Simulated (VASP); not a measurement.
Calculation: PBEsol GGA, VASP's PBE PAW potentials (set 64) (plane waves; VASP). For the alloy's cell: Run with 520 eV cut-off, 8×8×8 Γ-centred mesh, tetrahedra with Blöchl corrections, potentials Nb_sv N Hf_pv.

```tsv
end member	E (eV/atom)	V (Å³/atom)	gap (eV)
HfN (rock salt)	-11.4965	11.32	0.00
NbN (rock salt)	-10.9512	10.48	0.00
```

An ordered cell with a fraction 0.75 of the second end member relaxes to

HfNb₃N₄ has the cubic space group Pm-3m (No. 221), Pearson symbol cP8. Conventional cell: a = b = c = 4.4059 Å, α = β = γ = 90.00°. Nb on 3c has 6 N at 2.203 Å (octahedral). N1 on 3d has 4 Nb at 2.203 Å and 2 Hf at 2.203 Å (octahedral). N2 on 1b is coordinated by 6 Nb at 2.203 Å (octahedral). Hf on 1a is coordinated by 6 N at 2.203 Å (octahedral). (Neighbours: up to the widest gap in distance over summed covalent radii, below 1.35, at either atom; cation-cation and far metal-metal contacts left out.)

Unless said otherwise, spin-orbit coupling is left out, though it shifts the bands of the heavy elements here.

Work out the deviation from a linear volume from the cell and the table above, and estimate the mixing energy and the gap.

Its energy is -11.0935 eV/atom, so the mixing energy is -6 meV/atom. The volume of 10.69 Å³/atom lies -0.0 % from the linear mean. The cell is without a gap at this level.
